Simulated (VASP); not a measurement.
Method: r2SCAN+rVV10, VASP's PBE PAW potentials (set 64) (plane waves; VASP).

VASP input:

### KPOINTS
```
K-points
0
gamma
4 4 4
```

INCAR:
```
SYSTEM = CsPbCl3
PREC = Accurate
ENCUT = 400
EDIFF = 1E-6
NELM = 100
ALGO = Normal
LREAL = .FALSE.
LASPH = .TRUE.
ISMEAR = 0
SIGMA = 0.05
METAGGA = R2SCAN
LUSE_VDW = .TRUE.
BPARAM = 11.95
CPARAM = 0.0093
LMIXTAU = .TRUE.
LMAXMIX = 4
LWAVE = .FALSE.
LCHARG = .FALSE.
IBRION = 2
ISIF = 3
NSW = 60
EDIFFG = -0.02
```

### POSCAR
```
CsPbCl3
1.0
  5.6050000000   0.0000000000   0.0000000000
  0.0000000000   5.6050000000   0.0000000000
  0.0000000000   0.0000000000   5.6050000000
Pb Cl Cs
1 3 1
Direct
  0.5000000000   0.5000000000   0.5000000000
  0.0000000000   0.5000000000   0.5000000000
  0.5000000000   0.0000000000   0.5000000000
  0.5000000000   0.5000000000   0.0000000000
  0.0000000000   0.0000000000   0.0000000000
```

POTCAR, in this order: Pb_d Cl Cs_sv (PBE.64 set). Program: vasp_std.

Output

OUTCAR:
```
 ion  position               nearest neighbor table
   1  0.500  0.500  0.500-   2 2.80   3 2.80   4 2.80   4 2.80   3 2.80   2 2.80
   2  0.000  0.500  0.500-   1 2.80   1 2.80
   3  0.500  0.000  0.500-   1 2.80   1 2.80
   4  0.500  0.500  0.000-   1 2.80   1 2.80
   5  0.000  0.000  0.000-
  LATTYP: Found a simple cubic cell.
 ALAT       =     5.6050000000
 Subroutine PRICEL returns:
 Original cell was already a primitive cell.
 Subroutine GETGRP returns: Found 48 space group operations
The static configuration has the point symmetry O_h .
The dynamic configuration has the point symmetry O_h .
 Subroutine INISYM returns: Found 48 space group operations
 Subroutine IBZKPT returns following result:
 Found     10 irreducible k-points:

 Following reciprocal coordinates:
            Coordinates               Weight
  0.000000  0.000000  0.000000      1.000000
  0.250000  0.000000  0.000000      6.000000
  0.500000  0.000000  0.000000      3.000000
  0.250000  0.250000  0.000000     12.000000
  0.500000  0.250000  0.000000     12.000000
  0.500000  0.500000  0.000000      3.000000
...
```

### OSZICAR
```
       N       E                     dE             d eps       ncg     rms          rms(c)
DAV:   1     0.296488287985E+03    0.29649E+03   -0.17334E+04   520   0.130E+03
DAV:   2    -0.748995884608E+02   -0.37139E+03   -0.36205E+03   688   0.334E+02
DAV:   3    -0.116249715767E+03   -0.41350E+02   -0.41151E+02   600   0.123E+02
DAV:   4    -0.117905999100E+03   -0.16563E+01   -0.16523E+01   750   0.318E+01
DAV:   5    -0.117937158123E+03   -0.31159E-01   -0.31144E-01   662   0.343E+00    0.551E+00
DAV:   6    -0.110628556751E+03    0.73086E+01   -0.37016E+00   692   0.292E+01    0.481E+00
DAV:   7    -0.105383236476E+03    0.52453E+01   -0.15755E+00   542   0.850E+00    0.179E+00
DAV:   8    -0.106511568331E+03   -0.11283E+01   -0.98344E-01   670   0.623E+00    0.138E+00
DAV:   9    -0.106333298186E+03    0.17827E+00   -0.44106E-01   552   0.576E+00    0.116E+00
DAV:  10    -0.106658422917E+03   -0.32512E+00   -0.29292E-01   536   0.502E+00    0.504E-01
DAV:  11    -0.106660944919E+03   -0.25220E-02   -0.68771E-02   696   0.204E+00    0.397E-01
DAV:  12    -0.106648719376E+03    0.12226E-01   -0.44903E-03   644   0.676E-01    0.279E-01
DAV:  13    -0.106664422218E+03   -0.15703E-01   -0.22081E-02   540   0.168E+00    0.154E-01
DAV:  14    -0.106661143985E+03    0.32782E-02   -0.90171E-03   528   0.839E-01    0.146E-01
DAV:  15    -0.106662967642E+03   -0.18237E-02   -0.40817E-04   732   0.237E-01    0.968E-02
DAV:  16    -0.106665441379E+03   -0.24737E-02   -0.13075E-03   542   0.379E-01    0.264E-02
DAV:  17    -0.106665014130E+03    0.42725E-03   -0.37975E-04   664   0.159E-01    0.303E-02
DAV:  18    -0.106665566941E+03   -0.55281E-03   -0.13026E-04   536   0.121E-01    0.129E-02
DAV:  19    -0.106665532372E+03    0.34569E-04   -0.61875E-06   588   0.238E-02    0.172E-02
DAV:  20    -0.106665640545E+03   -0.10817E-03   -0.36557E-05   542   0.645E-02    0.515E-03
DAV:  21    -0.106665652926E+03   -0.12382E-04   -0.51003E-06   648   0.201E-02    0.178E-03
DAV:  22    -0.106665654139E+03   -0.12129E-05   -0.55561E-07   456   0.726E-03    0.553E-04
DAV:  23    -0.106665654129E+03    0.10266E-07   -0.87356E-08   314   0.350E-03
   1 F= -.10666565E+03 E0= -.10666565E+03  d E =-.106666E+03
       N       E                     dE             d eps       ncg     rms          rms(c)
DAV:   1    -0.106713516012E+03   -0.47862E-01   -0.14036E+00   692   0.137E+01    0.130E+00
DAV:   2    -0.106674710518E+03    0.38805E-01   -0.82853E-02   660   0.318E+00    0.438E-01
DAV:   3    -0.106667463581E+03    0.72469E-02   -0.27196E-02   624   0.178E+00    0.171E-01
DAV:   4    -0.106666773451E+03    0.69013E-03   -0.45268E-03   640   0.713E-01    0.634E-02
DAV:   5    -0.106668125465E+03   -0.13520E-02   -0.16531E-03   520   0.391E-01    0.286E-02
DAV:   6    -0.106668303703E+03   -0.17824E-03   -0.66122E-04   520   0.250E-01    0.181E-02
DAV:   7    -0.106668530354E+03   -0.22665E-03   -0.26387E-04   520   0.149E-01    0.743E-03
DAV:   8    -0.106668593472E+03   -0.63118E-04   -0.38484E-05   540   0.553E-02    0.253E-03
DAV:   9    -0.106668594050E+03   -0.57813E-06   -0.87345E-06   558   0.272E-02
   2 F= -.10666859E+03 E0= -.10666859E+03  d E =-.293992E-02
```

### OUTCAR
```
------------------------ aborting loop because EDIFF is reached ----------------------------------------
  FORCE on cell =-STRESS in cart. coord.  units (eV):
  Direction    XX          YY          ZZ          XY          YZ          ZX
  --------------------------------------------------------------------------------------
  Total        0.0593926      0.0593926      0.0593926     -0.0000000      0.0000000     -0.0000000
  in kB        0.5337200      0.5337200      0.5337200     -0.0000000      0.0000000     -0.0000000
  external PRESSURE =       0.5337200 kB  Pullay stress =       0.0000000 kB
  volume of cell :      178.29
      direct lattice vectors                 reciprocal lattice vectors
     5.628289652  0.000000000 -0.000000000     0.177673869 -0.000000000 -0.000000000
     0.000000000  5.628289652  0.000000000    -0.000000000  0.177673869 -0.000000000
     0.000000000  0.000000000  5.628289652     0.000000000 -0.000000000  0.177673869
 POSITION                                       TOTAL-FORCE (eV/Angst)
 -----------------------------------------------------------------------------------
      2.81414      2.81414      2.81414         0.000000     -0.000000      0.000000
      0.00000      2.81414      2.81414        -0.000000      0.000000      0.000000
      2.81414      0.00000      2.81414        -0.000000      0.000000      0.000000
      2.81414      2.81414     -0.00000         0.000000      0.000000      0.000000
      0.00000      0.00000      0.00000        -0.000000      0.000000      0.000000
 -----------------------------------------------------------------------------------
    total drift:                               -0.000000      0.000000     -0.000000
  FREE ENERGIE OF THE ION-ELECTRON SYSTEM (eV)
  ---------------------------------------------------
  free  energy   TOTEN  =      -106.6685940503 eV

  energy  without entropy=     -106.6685940503  energy(sigma->0) =     -106.66859405

 reached required accuracy - stopping structural energy minimisation
```
(Selected blocks of OUTCAR.)

File CONTCAR:
```
CsPbCl3
   1.00000000000000
     5.6282896519707437    0.0000000000000000   -0.0000000000000000
     0.0000000000000000    5.6282896519707437    0.0000000000000000
     0.0000000000000000    0.0000000000000000    5.6282896519707437
  Pb              Cl              Cs
     1     3     1
Direct
     0.5000000000000000    0.5000000000000000    0.5000000000000000
     0.0000000000000000    0.5000000000000000    0.5000000000000000
     0.5000000000000000    0.0000000000000000    0.5000000000000000
     0.5000000000000000    0.5000000000000000    0.0000000000000000
     0.0000000000000000    0.0000000000000000    0.0000000000000000
```

The structure comes from a measured CsPbCl3 entry (Pm-3m) of the Crystallography Open Database, whose conditions weren't checked. This run relaxes it. Symmetry was kept, so distortions that lower it aren't found. The start is the database cell itself.
